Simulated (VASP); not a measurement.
Data:

```
CELL_PARAMETERS angstrom
      1.80096    -3.16686     0.00000
      1.80096     3.16686     0.00000
      0.00000     0.00000     5.64381
ATOMIC_POSITIONS crystal
  Y  0.33333 0.66667 0.25000
  Y  0.66667 0.33333 0.75000
```

Computed with PBE GGA, VASP's PBE PAW potentials (set 64) (plane waves; VASP 6.6.1). Numerical set-up: 480 eV cut-off, 10×10×6 Γ-centred mesh, first-order Methfessel-Paxton smearing of 0.10 eV, potentials Y_sv.

Q: What does the run give for the energy per atom (σ→0), band gap (on the k-mesh) with the smallest direct gap where there is one?

A: 
```json
{
 "band gap (on the k-mesh)": "none (metal, semimetal or under 0.01 eV)",
 "energy per atom (σ→0)": "-620.8 kJ/mol of atoms"
}
```

Only differences to runs with the same potentials and settings are physical.

The compound is Y in the hcp structure. This cell was strained or had an atom moved on purpose.
